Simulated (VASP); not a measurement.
These are r2SCAN meta-GGA, VASP's PBE PAW potentials (set 64) (plane waves; VASP 6.6.1) values and carry that method's errors.

VASP ran on this input.

### POSCAR
```
Zn
1
    1.3239444404    -2.2931394566     0.0000000000
    1.3239444404     2.2931394566    -0.0000000000
   -0.0000000000     0.0000000000     4.6581489966
Zn
2
Direct
  0.3333330000   0.6666670000   0.2500000000
  0.6666670000   0.3333330000   0.7500000000
```

**KPOINTS**
```
kpoints
0
gamma
  14 14 8
```

INCAR:
```
# general
SYSTEM  = Zn
PREC    = Accurate
ENCUT   = 480
LREAL   = .False.
LASPH   = .True.

# electronic loop
EDIFF   = 1E-7
NELM    = 100
ALGO    = Normal
LMAXMIX = 4
LMIXTAU = .True.

# smearing
ISMEAR  = 1
SIGMA   = 0.1

# functional
METAGGA = R2SCAN

# ions
ISIF    = 2

# output
LWAVE   = .False.
LCHARG  = .False.
```

POTCAR, in this order: Zn (PBE.64 set). Program: vasp_std.

Task: What will the output report for the number of irreducible k-points (NKPTS), number of bands (NBANDS), largest plane-wave count, number of space-group operations, FFT grid (NGX, NGY, NGZ)?

Result: 
| Quantity | Result |
|---|---|
| number of irreducible k-points (NKPTS) | 120 |
| number of bands (NBANDS) | 16 |
| largest plane-wave count | 693 |
| number of space-group operations | 24 |
| FFT grid (NGX, NGY, NGZ) | 20 × 20 × 36 |

The compound is Zn in the hcp structure.
